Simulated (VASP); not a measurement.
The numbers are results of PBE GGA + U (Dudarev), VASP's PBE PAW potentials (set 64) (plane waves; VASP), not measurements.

A VASP calculation is set up with these files.

### POSCAR
```
Fe2O3
4.5634250
  0.5545001835   0.3201409029   1.0000000000
 -0.5545001835   0.3201409029   1.0000000000
  0.0000000000  -0.6402815867   1.0000000000
Fe O
4 6
direct
  0.8548200000   0.8548200000   0.8548200000
  0.1451800000   0.1451800000   0.1451800000
  0.6451800000   0.6451800000   0.6451800000
  0.3548200000   0.3548200000   0.3548200000
  0.4446000000   0.7500000000   0.0554000000
  0.5554000000   0.2500000000   0.9446000000
  0.0554000000   0.4446000000   0.7500000000
  0.9446000000   0.5554000000   0.2500000000
  0.7500000000   0.0554000000   0.4446000000
  0.2500000000   0.9446000000   0.5554000000
```

### KPOINTS
```
Automatic mesh
0
Gamma
4 4 4
0 0 0
```

**INCAR**
```
# general
SYSTEM   = Fe2O3
PREC     = Accurate
ENCUT    = 400
LREAL    = .FALSE.
LASPH    = .TRUE.
NBANDS   = 42

# electronic loop
EDIFF    = 1E-6
NELM     = 100
ALGO     = Normal
LMAXMIX  = 4

# smearing
ISMEAR   = -1
SIGMA    = 0.1

# functional
GGA      = PE

# spin
ISPIN    = 2

# DFT+U
LDAU     = .TRUE.
LDAUTYPE = 2
LDAUL    = 2 -1
LDAUU    = 5.3 0
LDAUJ    = 0 0

# ions
ISIF     = 2

# output
LWAVE    = .FALSE.
LCHARG   = .FALSE.
LORBIT   = 11
```

POTCAR, in this order: Fe O (PBE.64 set). Program: vasp_std. The INCAR's MAGMOM line, left out here, starts all four Fe atoms with parallel moments of 4 μB (ferromagnetic order).

Task: What will the output report for the number of irreducible k-points (NKPTS), largest plane-wave count, number of space-group operations, FFT grid (NGX, NGY, NGZ)?

Result: 
The number of irreducible k-points (NKPTS) is 13, the largest plane-wave count is 1874 and the number of space-group operations comes out as 12. The FFT grid (NGX, NGY, NGZ) comes out as 36 × 36 × 36.

The structure comes from a computed database's Fe2O3 entry; how it stands against other phases isn't given here. The cell was not relaxed at this level. The run is one of a series of settings (NBANDS = 42 against the base run), some of them coarse on purpose. VASP warned that the highest band is occupied, so more bands are needed. The electronic loop stopped unconverged after 100 steps, which doesn't change the counts above. The ferromagnetic order does matter for the symmetry: hematite's ground state is antiferromagnetic, and that order has fewer symmetry operations.
